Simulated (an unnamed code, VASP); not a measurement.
**Cross-check of Al7Cu (Al(100)-c(2x2)-Cu surface alloy) between VASP and the unnamed code**

One calculation is typed for both programs; each brings its own data sets. How far apart do they land? Of the first pair: The structure shown is the start of the unnamed-code relaxation below; VASP solves that cell, so the two are compared at the walk's first step.

Calculated with the unnamed code; plane waves, with VASP 6.6.1 beside it; LDA.

**1. Starting point**

The cell holds 8 atoms: 7 Al and 1 Cu. Cell: a = 4.050 Å, b = 4.050 Å, c = 23.551 Å, α = 90.0°, β = 90.0°, γ = 90.0°. Vacuum lies along c.

**2. The unnamed code: relaxation, LDA**

The unnamed code runs on its default PAW (the set named soft_2) files.

The two programs are compared at the cell with which this relaxation starts, whose forces are those of its first step.

Contents of input.yaml:

```yaml
crystal:
  lattice:
    - [4.05, 0.0, 0.0]
    - [0.0, 4.05, 0.0]
    - [0.0, 0.0, 23.551]
  atoms:
    - { symbol: Al, position: [0.0, 0.5, 0.3609188569] }
    - { symbol: Al, position: [0.5, 0.0, 0.3609188569] }
    - { symbol: Al, position: [0.0, 0.0, 0.446902467] }
    - { symbol: Al, position: [0.5, 0.5, 0.446902467] }
    - { symbol: Al, position: [0.0, 0.5, 0.532886077] }
    - { symbol: Al, position: [0.5, 0.0, 0.532886077] }
    - { symbol: Al, position: [0.0, 0.0, 0.6188696871] }
    - { symbol: Cu, position: [0.5, 0.5, 0.6390811431] }
kpoints:
  mp_grid: { grid: [7, 7, 1] }
hamiltonian:
  xc: lda
scf:
  occupations: { method: fermi_dirac, width: 0.1 }
  convergence: { dr2_threshold: 1.0e-08 }
efield:
  axis: 3
  dipole_correction: true
  ramp_position: 0.97
  ramp_width: 0.06
relax:
  f_tol: 0.015
  max_steps: 90
  constraints: [{ sites: [0, 1, 2, 3] }]
output:
  write_potential: true
  write_density: true
  volumetric_format: npy
```

Run with:

```bash
dft run input.yaml --threads 2 --pin off --max-ram 3072MiB --backend cpu --events-out ev --progress --plain --runs-dir out
```

Numbers of over 12 decimals in the logs are rounded to 6 here.

Output:

```text
Engine: dft, aarch64-unknown-linux-gnu
Pseudopotentials: kind: paw
Pseudopotential: Al, paw, valence charge 3, recommended cutoff 420 eV (normal), Al.paw
Pseudopotential: Cu, paw, valence charge 19, recommended cutoff 420 eV (normal), Cu.paw
Functional definition: SPW92
  exchange = slater_x
  correlation = pw_c
Crystal: 8 atoms, lattice volume = 386.295 Å³
Basis set: ecut = 420 eV, 7575 PW (Γ)
Bands: 28, of which v1, the nominal top of the filled ones, is band 20 counted from 1 (19 counted from 0)
Symmetry: 8 space group operations
Space group: P4mm (ITA 99), of the structure as read, at distance tolerance 7.3e-5 Å
k-points: 10 of 49
Non-local potential: Al, projectors of the file, l = 0: 2, l = 1: 2, l = 2: 1
Non-local potential: Cu, projectors of the file, l = 0: 3, l = 1: 2, l = 2: 3, l = 3: 1
PAW form: soft (Blöchl's): semilocal exchange-correlation on the pseudo side does not see the compensation charge
PAW frozen core: Al, regenerated for the run's functional, and the local potential with it (the file was generated under x = pbe(κ = 0.804, μ = 0.219515), c = pbe(β = 0.066725))
PAW frozen core: Cu, regenerated for the run's functional, and the local potential with it (the file was generated under x = pbe(κ = 0.804, μ = 0.219515), c = pbe(β = 0.066725))
PAW one-centre angular grid: Al, 110 points (default); XC on 64 Gauss nodes
PAW one-centre angular grid: Cu, 590 points (default); XC on 64 Gauss nodes
Initial density: superposition of atomic densities (neutral atoms: chi_scale 0, normalization atom), corrected by the library's trained network
Initial wavefunctions: pseudopotential atomic-orbital guess
Functional: x = slater, c = lda
SCF iter   1: F=—  HF=-10142.401274 eV  |F-HF|=—  |Δ(HF+E_count)|=         —  Δρ=4.90e-3  dr2=1.16e-1  ethr=1.77e-3  p=-0.037 e·Å  D=-1.75e-2 V/Å  ΔV_dip=0.41 eV  dr2_dipole=2.21e-2  V_vac-E_F(+/−)=4.70/4.29 eV  ⟨swp⟩=10.2  Hψ=1735  notcnv=0
efield: sawtooth ramp at fractional position 0.9700 (set: `efield.ramp_position`, or a place that a band, a saddle search or an elastic batch's reference lends), width 0.0600; the density the first Hamiltonian is built on has a dipole p = -0.037 e·Å; the dipole correction subtracts the counter field D = -1.75e-2 V/Å, which shifts the + side's vacuum level by +0.41 eV against the − side's; the planar-averaged density in the ramp window peaks in size at 1.8e-5 e/Å³
preconditioner: auto → LDOS  [metal: Δε(μ)=0.110 eV  Ē_g=5.412 eV  σ=0.100 eV  W_gap=0.25  n_scr=42 (ndim 8)  ℏωp=10.7 eV  f_vac=0.541  D(μ)=3.36/eV (n_scr^D=8)  β→1.0]
SCF iter   2: F=—  HF=-10142.430910 eV  |F-HF|=—  |Δ(HF+E_count)|=   2.96e-2  Δρ=9.08e-3  dr2=1.89e-1  ethr=2.89e-4  p=-0.032 e·Å  D=-1.51e-2 V/Å  ΔV_dip=0.36 eV  dr2_dipole=1.50e-3  V_vac-E_F(+/−)=4.82/4.47 eV  ⟨swp⟩=2.2  Hψ=640  notcnv=0
SCF iter   3: F=—  HF=-10142.390296 eV  |F-HF|=—  |Δ(HF+E_count)|=   4.06e-2  Δρ=1.09e-3  dr2=3.80e-3  ethr=2.89e-4  p=-0.030 e·Å  D=-1.39e-2 V/Å  ΔV_dip=0.33 eV  dr2_dipole=1.50e-4  V_vac-E_F(+/−)=4.78/4.45 eV  ⟨swp⟩=2.0  Hψ=452  notcnv=0
SCF iter   4: F=—  HF=-10142.389753 eV  |F-HF|=—  |Δ(HF+E_count)|=   5.43e-4  Δρ=4.46e-4  dr2=1.29e-3  ethr=9.49e-6  p=-0.028 e·Å  D=-1.31e-2 V/Å  ΔV_dip=0.31 eV  dr2_dipole=2.29e-4  V_vac-E_F(+/−)=4.77/4.47 eV  ⟨swp⟩=2.2  Hψ=567  notcnv=0
SCF iter   5: F=—  HF=-10142.389724 eV  |F-HF|=—  |Δ(HF+E_count)|=   2.90e-5  Δρ=2.68e-4  dr2=3.10e-4  ethr=3.23e-6  p=-0.028 e·Å  D=-1.31e-2 V/Å  ΔV_dip=0.31 eV  dr2_dipole=3.37e-5  V_vac-E_F(+/−)=4.78/4.47 eV  ⟨swp⟩=1.0  Hψ=280  notcnv=0
SCF iter   6: F=—  HF=-10142.389704 eV  |F-HF|=—  |Δ(HF+E_count)|=   1.94e-5  Δρ=1.72e-5  dr2=1.03e-6  ethr=7.74e-7  p=-0.028 e·Å  D=-1.32e-2 V/Å  ΔV_dip=0.31 eV  dr2_dipole=1.90e-8  V_vac-E_F(+/−)=4.78/4.47 eV  ⟨swp⟩=2.0  Hψ=341  notcnv=0
SCF iter   7: F=—  HF=-10142.389766 eV  |F-HF|=—  |Δ(HF+E_count)|=   6.17e-5  Δρ=4.03e-6  dr2=7.92e-8  ethr=2.56e-9  p=-0.028 e·Å  D=-1.33e-2 V/Å  ΔV_dip=0.31 eV  dr2_dipole=2.43e-10  V_vac-E_F(+/−)=4.78/4.47 eV  ⟨swp⟩=3.3  Hψ=597  notcnv=0
SCF iter   8: F=-10142.389766 eV  HF=-10142.389766 eV  |F-HF|=2.92e-8  |Δ(HF+E_count)|=   1.90e-7  Δρ=1.16e-6  dr2=5.78e-9  ethr=2.50e-11  p=-0.028 e·Å  D=-1.33e-2 V/Å  ΔV_dip=0.31 eV  dr2_dipole=4.59e-10  V_vac-E_F(+/−)=4.78/4.47 eV  ⟨swp⟩=10.2  Hψ=1922  notcnv=0
SCF 1 converged in 8 iterations: F = -10142.389766 eV  dr2 = 5.78e-9
  greatest PAW one-centre occupation: 1.000 electrons in one spin orbital (limit 2), on the Cu atom at site 7 (counted from 0), in its partial waves of l = 0
relax step   1: F+E_penalty+E_count = -10142.38976608 eV  Δ(F+E_penalty+E_count) = +0.000e0 eV  max|allowed force component| = 1.268e0 eV/Å  Δτ_max = 0.0000 Å  (8 SCF iters, accepted)
[...]
relax step   6: F+E_penalty+E_count = -10143.36089539 eV  Δ(F+E_penalty+E_count) = -6.361e-2 eV  max|allowed force component| = 1.080e-1 eV/Å  Δτ_max = 0.1966 Å  (9 SCF iters, accepted)
[...]
relax step   7: F+E_penalty+E_count = -10143.36387466 eV  Δ(F+E_penalty+E_count) = -2.979e-3 eV  max|allowed force component| = 8.876e-3 eV/Å  Δτ_max = 0.0302 Å  (8 SCF iters, accepted)
NSCF: frozen V_eff on 10 k-points
the band table was solved once a step of the walk had ended and its energy, with any forces and stress, was formed, with the checks that follow a solve (1553 applications of the Hamiltonian). They found nothing against the state; the energy, forces and stress were not computed again (output.eigenvalues in the input reference)
WARN: The output density's exchange-correlation potential varies sharply where the density is thin. Do not read a vacuum level from v_tot or v_xc, or from such a field of the output density. On a cell that repeats whose density bears no net charge and no dipole along the vacuum's axis use v_es (v_loc + v_h of the components); under efield.dipole_correction with no amplitude use v_es + v_field, which holds any externa [...]
SCF converged after 8 iterations
Free energy (F): -10143.363875 eV
Harris-Foulkes:  -10143.363875 eV  (|F-HF|=1.79e-9)
Internal energy: -10143.257002 eV  (E = F + TS)
E sigma→0 (E₀):  -10143.310438 eV
Entropy (-TS):   -0.106872 eV (-13.359 meV/atom)
Fermi energy:    -0.154933 eV
Dipole field:    D = -0.001543 V/Å  (p = -0.003293 e·Å, saw-weighted, corrected)
Work function:   Φ+ = 4.5622 eV   Φ− = 4.5258 eV
Levels:          The Fermi level and band energies are counted from a zero that moves with the ramp; work functions are not
--- Per-component energies (eV) ---
  E_band       = -776.312784
  E_kinetic    = 451.791394
  E_local      = -23227.764511  (includes V_loc(G=0)·N_el)
  E_nonlocal   = 471.744979
  E_hartree    = 11160.531831
  E_xc         = -358.489126
  E_vxc        = -312.873308  (∫ρ·V_xc dr)
  E_paw        = -4695.861568  (= ΣΔE_a)
  E_vpaw       = -480.327180  (= ΣTr[D̂ρ^β])
  E_aug_tail   = 0.000183  (compensation charges beyond the density's cutoff)
  E_efield     = 0.000003  (sawtooth field / dipole correction)
  E_vefield    = 0.044793  (∫n·V_field dr)
  E_ewald      = 6053.950137
  E_core_change = 0.839676  (= ΣΔE_core)
  E_smearing   = -0.106872  (= −TS)
  E_closure    = 0.000000  (closes the sum)
  Σ components = -10143.363875   (vs F -10143.363875, Δ=0.00e0)
--- Forces (eV/Å), atoms counted from 1 ---
  atom   1  Al     0.00000000     0.00000000    -0.03729570
  atom   2  Al     0.00000000     0.00000000    -0.03729570
  atom   3  Al    -0.00000000     0.00000000     0.10215582
  atom   4  Al    -0.00000000     0.00000000    -0.01904464
  atom   5  Al     0.00000000     0.00000000    -0.00887583
  atom   6  Al     0.00000000     0.00000000    -0.00887583
  atom   7  Al     0.00000000     0.00000000     0.00439650
  atom   8  Cu     0.00000000     0.00000000     0.00465013
  max |Σ_I F_I| component: 1.85e-4 eV/Å
--- Band table (eV; the first three rows and the last of 10) ---
  k-point 0: bands = [... 16 lower, -1.1278, -1.1051, -1.0176, -1.0176, 0.4322, 0.9440, 1.1964, 1.1964, ... 4 higher]
  k-point 1: bands = [... 16 lower, -1.2854, -0.9151, -0.8230, -0.3348, 0.6324, 1.0603, 1.3869, 2.0259, ... 4 higher]
  k-point 2: bands = [... 16 lower, -1.6979, -0.7229, -0.4006, -0.2659, 0.6388, 1.3164, 1.7694, 1.9487, ... 4 higher]
  k-point 9: bands = [... 16 lower, -3.0798, -2.7819, -2.3945, -1.8576, -0.9478, -0.4806, 0.5049, 0.5788, ... 4 higher]
--- Relaxed structure (7 steps of the walk, 7 accepted, 0 SCFs on fresh bases) ---
  F+E_penalty+E_count = -10143.36387466 eV   max|allowed force component| = 8.876e-3 eV/Å
  atoms:
    - { symbol: Al, position: [0.0, 0.5, 0.360919] }
    - { symbol: Al, position: [0.5, 0.0, 0.360919] }
    - { symbol: Al, position: [0.0, 0.0, 0.446902467] }
    - { symbol: Al, position: [0.5, 0.5, 0.446902467] }
    - { symbol: Al, position: [0, 0.5, 0.533775] }
    - { symbol: Al, position: [0.5, 0.0, 0.533775] }
    - { symbol: Al, position: [0, 0.0, 0.616137] }
    - { symbol: Cu, position: [0.5, 0.5, 0.596564] }
```

Wall time 74 s (2 threads of Arm Neoverse N1, shared host); peak memory 0.49 GiB.

The column dr2 measures how far the density is from self-consistency, as an energy; F and HF (Harris–Foulkes) agree once it is small.

**3. VASP: single point, LDA, start cell, pair 1**

The same cell, functional (in two slightly different forms), mesh and smearing now go to VASP, with its own data sets.

Lines of VASP's logs that name or quote its potential files are left out.

Contents of INCAR:

```
SYSTEM = Al7Cu
PREC = Accurate
ENCUT = 520
EDIFF = 1E-06
NELM = 120
ISMEAR = -1
SIGMA = 0.1
LREAL = .FALSE.
ALGO = Normal
GGA = PW92
NBANDS = 24
LASPH = .TRUE.
LORBIT = 11
LWAVE = .FALSE.
LCHARG = .FALSE.
ISIF = 2
LDIPOL = .TRUE.
IDIPOL = 3
DIPOL = 0.5 0.5 0.492
LVHAR = .TRUE.
GGA_COMPAT = .FALSE.
NELMDL = -8
KPAR = 2
```

Contents of POSCAR:

```
Al7Cu
1.0
    4.0500000000      0.0000000000      0.0000000000
    0.0000000000      4.0500000000      0.0000000000
    0.0000000000      0.0000000000     23.5510000000
Al Cu
7 1
Direct
    0.0000000000      0.5000000000      0.3609188569
    0.5000000000      0.0000000000      0.3609188569
    0.0000000000      0.0000000000      0.4469024670
    0.5000000000      0.5000000000      0.4469024670
    0.0000000000      0.5000000000      0.5328860770
    0.5000000000      0.0000000000      0.5328860770
    0.0000000000      0.0000000000      0.6188696871
    0.5000000000      0.5000000000      0.6390811431
```

Contents of KPOINTS:

```
Automatic mesh
0
Gamma
7 7 1
0 0 0
```

Potentials, in the order of the species: Al and Cu (LDA family, release 64).

Run with:

```bash
mpirun -np 2 vasp_std
```

Output:

```text
[banner, memory and clock lines left out]
running    2 mpi-ranks, on    1 nodes
 distrk:  each k-point on    1 cores,    2 groups
 distr:  one band on    1 cores,    1 groups

 POSCAR found type information on POSCAR AlCu
 POSCAR found :  2 types and       8 ions
|                                                                             |
|               ----> ADVICE to this user running VASP <----                  |
|                                                                             |
|     You enforced a specific xc type in the INCAR file but a different       |
|     [... a line on the potential file left out ...]
|     I HOPE YOU KNOW WHAT YOU ARE DOING!                                     |
|                                                                             |

 LDA part: xc-table for (Slater(with rela. corr.)+PW92), standard interpolation
 POSCAR, INCAR and KPOINTS ok, starting setup
 FFT: planning ... GRIDC
 FFT: planning ... GRID_SOFT
 FFT: planning ... GRID
 WAVECAR not read
 entering main loop
       N       E                     dE             d eps       ncg     rms          rms(c)
DAV:   1     0.147300118882E+03    0.14730E+03   -0.99175E+03   480   0.991E+02
DAV:   2    -0.232918507036E+02   -0.17059E+03   -0.15587E+03   576   0.200E+02
DAV:   3    -0.333304629479E+02   -0.10039E+02   -0.93098E+01   632   0.558E+01
DAV:   4    -0.338237607879E+02   -0.49330E+00   -0.49006E+00   696   0.147E+01
DAV:   5    -0.338450056889E+02   -0.21245E-01   -0.21232E-01   776   0.259E+00
DAV:   6    -0.338455718846E+02   -0.56620E-03   -0.56608E-03   808   0.414E-01
DAV:   7    -0.338455922309E+02   -0.20346E-04   -0.20344E-04   776   0.624E-02
DAV:   8    -0.338455933522E+02   -0.11214E-05   -0.11213E-05   672   0.116E-02    0.223E+01
DAV:   9    -0.750108853412E+02   -0.41165E+02   -0.28611E+02   848   0.383E+02    0.225E+01
DAV:  10    -0.410277388169E+02    0.33983E+02   -0.21654E+02   744   0.895E+01    0.152E+01
DAV:  11    -0.329430104894E+02    0.80847E+01   -0.42264E+01   624   0.379E+01    0.937E+00
DAV:  12    -0.319880163406E+02    0.95499E+00   -0.57129E+00   632   0.269E+01    0.686E+00
DAV:  13    -0.309179272099E+02    0.10701E+01   -0.20642E+00   664   0.313E+01    0.355E+00
DAV:  14    -0.305941367294E+02    0.32379E+00   -0.23845E+00   720   0.386E+01    0.157E+00
[...]
DAV:  23    -0.305657034853E+02   -0.11180E-03   -0.65391E-05   632   0.201E-01    0.591E-03
DAV:  24    -0.305657257294E+02   -0.22244E-04   -0.80599E-06   688   0.607E-02    0.347E-03
DAV:  25    -0.305657505641E+02   -0.24835E-04   -0.91657E-06   496   0.369E-02    0.400E-03
DAV:  26    -0.305657603124E+02   -0.97483E-05   -0.95405E-07   464   0.714E-03    0.246E-03
DAV:  27    -0.305657768642E+02   -0.16552E-04   -0.16052E-06   408   0.213E-02    0.166E-03
DAV:  28    -0.305657851212E+02   -0.82570E-05   -0.11848E-06   440   0.253E-02    0.166E-03
DAV:  29    -0.305657871837E+02   -0.20625E-05   -0.50662E-07   392   0.192E-02    0.912E-04
DAV:  30    -0.305657879682E+02   -0.78446E-06   -0.14997E-07   344   0.701E-03
   1 F= -.30565788E+02 E0= -.30509757E+02  d E =-.112062E+00
```

From OUTCAR (step 3):

```text
ion  position               nearest neighbor table
   1  0.000  0.500  0.361-   2 2.86   2 2.86   2 2.86   2 2.86   3 2.86   4 2.86   4 2.86   3 2.86

  LATTYP: Found a simple tetragonal cell.
 ALAT       =     4.0500000000
 C/A-ratio  =     5.8150617284

 Subroutine GETGRP returns: Found  8 space group operations
 (whereof  8 operations were pure point group operations)

The static configuration has the point symmetry C_4v.

 Found     10 irreducible k-points:

   k-points           NKPTS =     10   k-points in BZ     NKDIM =     10   number of bands    NBANDS=     24

   dimension x,y,z NGX =    30 NGY =   30 NGZ =  180
   dimension x,y,z NGXF=    60 NGYF=   60 NGZF=  360

   ENCUT  =  520.0 eV  38.22 Ry    6.18 a.u.   7.53  7.53 43.79*2*pi/ulx,y,z

   NELECT =      32.0000    total number of electrons

 k-points in reciprocal lattice and weights: Automatic mesh
   0.00000000  0.00000000  0.00000000       0.020
   0.14285714  0.00000000  0.00000000       0.082
   0.28571429  0.00000000  0.00000000       0.082
   0.42857143  0.00000000  0.00000000       0.082
   0.14285714  0.14285714  0.00000000       0.082
   0.28571429  0.14285714  0.00000000       0.163
   0.42857143  0.14285714  0.00000000       0.163
   0.28571429  0.28571429  0.00000000       0.082
   0.42857143  0.28571429  0.00000000       0.163
   0.42857143  0.42857143  0.00000000       0.082

 dipolmoment           0.000000      0.000000      0.027018 electrons x Angstroem

 average (electrostatic) potential at core
       1 -79.2199       2 -79.2199       3 -79.1975       4 -79.2112       5 -79.2247
       6 -79.2247       7 -79.3029       8 -71.8938

 E-fermi :  -0.4507

 k-point     1 :       0.0000    0.0000    0.0000
  band No.  band energies     occupation
    ...
     12      -1.9395      2.00000
     13      -1.5158      1.99995
     14      -1.2084      1.99898
     15      -0.9721      1.98917
     16      -0.9721      1.98917
     17       0.4604      0.00022
     18       0.4909      0.00016
     19       1.0975      0.00000
     20       1.0975      0.00000
     21       1.2067      0.00000
    ...

 k-point     2 :       0.1429    0.0000    0.0000
  band No.  band energies     occupation
    ...
     12      -2.3214      2.00000
     13      -1.7453      2.00000
     14      -1.1880      1.99874
     15      -0.8044      1.94341
     16      -0.4561      1.02680
     17       0.5706      0.00007
     18       0.6985      0.00002
     19       1.2842      0.00000
     20       1.3740      0.00000
     21       1.8007      0.00000
    ...

 k-point     3 :       0.2857    0.0000    0.0000
  band No.  band energies     occupation
    ...
     11      -2.5553      2.00000
     12      -2.0810      2.00000
     13      -2.0189      2.00000
     14      -1.2898      1.99955
     15      -0.6553      1.77098
     16      -0.3075      0.38551
     17       0.0733      0.01055
     18       1.1061      0.00000
     19       1.4590      0.00000
     20       1.8587      0.00000
    ...

  Total       -9.3121943     -9.3121943     -2.7826090      0.0000000      0.0000000      0.0000000
  in kB      -38.6227519    -38.6227519    -11.5409981      0.0000000      0.0000000      0.0000000
  external PRESSURE =     -29.5955006 kB  Pullay stress =       0.0000000 kB

  energy-cutoff  :      520.00
  volume of cell :      386.30
      direct lattice vectors                 reciprocal lattice vectors
     4.050000000  0.000000000  0.000000000     0.246913580  0.000000000  0.000000000
     0.000000000  4.050000000  0.000000000     0.000000000  0.246913580  0.000000000
     0.000000000  0.000000000 23.551000000     0.000000000  0.000000000  0.042461042

 POSITION                                       TOTAL-FORCE (eV/Angst)
 -----------------------------------------------------------------------------------
      0.00000      2.02500      8.50000         0.000000     -0.000000      0.022715
      2.02500      0.00000      8.50000         0.000000     -0.000000      0.022715
      0.00000      0.00000     10.52500         0.000000     -0.000000     -0.069080
      2.02500      2.02500     10.52500         0.000000     -0.000000      0.075471
      0.00000      2.02500     12.55000         0.000000     -0.000000      0.464183
      2.02500      0.00000     12.55000         0.000000     -0.000000      0.464183
      0.00000      0.00000     14.57500         0.000000     -0.000000      0.269696
      2.02500      2.02500     15.05100         0.000000      0.000000     -1.249882
 -----------------------------------------------------------------------------------
    total drift:                                0.000000      0.000000     -0.000999

  FREE ENERGIE OF THE ION-ELECTRON SYSTEM (eV)
  ---------------------------------------------------
  free  energy   TOTEN  =       -30.5657879682 eV

  energy  without entropy=      -30.4537262179  energy(sigma->0) =      -30.50975709

 vacuum level on the upper side and lower side of the slab         4.320         4.022

 total charge
# of ion       s       p       d       tot
------------------------------------------
    1        0.481   0.297   0.000   0.778
    2        0.481   0.297   0.000   0.778
    3        0.453   0.336   0.000   0.788
    4        0.446   0.340   0.000   0.786
    5        0.452   0.323   0.000   0.775
    6        0.452   0.323   0.000   0.775
    7        0.475   0.267   0.000   0.742
    8        0.415   0.139   9.231   9.785
--------------------------------------------------
tot          3.654   2.323   9.231  15.208

[... 3 further parts left out ...]
```

**4. Comparison**

Known differences besides the potentials themselves: the data sets hold 40 valence electrons in the unnamed code (on its default PAW (the set named soft_2) files) and 32 in VASP; the cutoff is 420 eV in the unnamed code and 520 eV in VASP; VASP's log shows a relativistic correction to its local exchange, the unnamed code's none. Total energies have different zeros and are not compared.

Forces (eV/Å; atoms numbered as in POSCAR):

```tsv
atom	unnamed code x, y, z	VASP x, y, z
Al1	0.000, 0.000, 0.025	0.000, 0.000, 0.023
Al2	0.000, 0.000, 0.025	0.000, 0.000, 0.023
Al3	0.000, 0.000, -0.068	0.000, 0.000, -0.069
Al4	0.000, 0.000, 0.074	0.000, 0.000, 0.075
Al5	0.000, 0.000, 0.465	0.000, 0.000, 0.464
Al6	0.000, 0.000, 0.465	0.000, 0.000, 0.464
Al7	0.000, 0.000, 0.280	0.000, 0.000, 0.270
Cu8	0.000, 0.000, -1.268	0.000, 0.000, -1.250
```

The forces differ by 4.3 meV/Å r.m.s., which is 1.5 % of the r.m.s. force of 0.294 eV/Å (both taken over all components). Where the cell holds vacuum, a pressure given here is an average over it and none of the material.

(Part 1 of 2 ends here.)

[Lines on the potential files, build, host, timing and source positions are cut from VASP's logs without a mark.]

[Logs are printed without paths, hosts, clocks, repeated set-up lines and the standing remarks that a program may print on its own settings, such as how far it seeks lower states.]

[Hosts, paths, dates, database ids (printed as entryN), source tags and the programs' standing remarks are cut or masked in the printed files.]

[VASP runs that did not converge can be left out without a line of their own.]
